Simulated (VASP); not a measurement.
Ta, 1 atom in the cell. The cell holds a slab with vacuum, 1 atom: a = 2.875 Å, b = 2.875 Å, c = 16.000 Å, α = 90.00°, β = 90.00°, γ = 109.47°. The slab is cut from a database's or a generator's crystal, which needn't be the stable form of the element.

```yaml
Program: VASP 6.6.1
Task: single point
Functional: PBE
Potentials_or_basis: VASP PAW PBE potentials, release 64 (Ta_pv)
Cutoff: 520 eV
k_mesh: 13 × 13 × 1
Occupations: fermi-dirac, width 0.1 eV
Spin: no spin polarisation
Dipole_correction: yes
Further_INCAR_settings: ALGO = Normal; EDIFF = 1e-06; NBANDS = 12
```

Potentials or basis: VASP PAW PBE potentials, release 64 (Ta_pv).

Command:

```bash
$ cat potpaw_PBE.64/Ta_pv/POTCAR > POTCAR
$ mpirun -np 1 vasp_std > vasp.out
```

Hardware: 1 thread of Intel(R) Xeon(R) Platinum 8488C (Sapphire Rapids) (shared host).

Task: Estimate the wall time of this run.

Result: Wall time 50 s on 1 thread of Intel(R) Xeon(R) Platinum 8488C (Sapphire Rapids), on a shared host, peak memory 0.27 GiB. Counts: scf iterations 19, k points 49.
